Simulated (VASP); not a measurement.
A convergence study with VASP on PbS (rock salt): a few settings are varied, all else stays as given below, so the limit is that of these other settings.

```
CELL_PARAMETERS angstrom
      0.00000     2.97000     2.97000
      2.97000     0.00000     2.97000
      2.97000     2.97000     0.00000
ATOMIC_POSITIONS crystal
  Pb 0.00000 0.00000 0.00000
  S  0.50000 0.50000 0.50000
```

All values below come from HSE06 screened hybrid, VASP's PBE PAW potentials (set 64) (plane waves; VASP). The last row used: 400 eV cut-off, 4×4×4 Γ-centred mesh, Gaussian smearing of 0.050 eV, potentials Pb_d S.

Unless said otherwise, spin-orbit coupling is left out, though it shifts the bands of the heavy elements here. Gaps are read on the run's mesh, which can miss a band edge.

```csv
setting,E (eV/atom),pressure (GPa),gap on the mesh (eV),electronic steps
"ENCUT = 300, PRECFOCK = Fast",(withheld),0.47,0.834,18
"ENCUT = 520, PRECFOCK = Fast",-5.2121,0.89,0.833,18
"ENCUT = 300, PRECFOCK = Normal",-5.2124,0.47,0.834,18
"ENCUT = 400, PRECFOCK = Normal",-5.2116,0.91,0.832,18
"ENCUT = 520, PRECFOCK = Normal",(withheld),0.89,0.833,18
"ENCUT = 300, PRECFOCK = Accurate",-5.2124,0.47,0.834,18
"ENCUT = 400, PRECFOCK = Accurate",-5.2116,0.91,0.832,18
```

Problem. What belongs in the gaps?

Solution. 
- ENCUT = 520, PRECFOCK = Normal, E (eV/atom): -5.2118
- ENCUT = 300, PRECFOCK = Fast, E (eV/atom): -5.2126

Left out are rungs that failed or repeat a setting and relaxations that didn't move; long series are thinned to 24 rows.

The compound is PbS in the rock salt structure. The cell was not relaxed at this level.
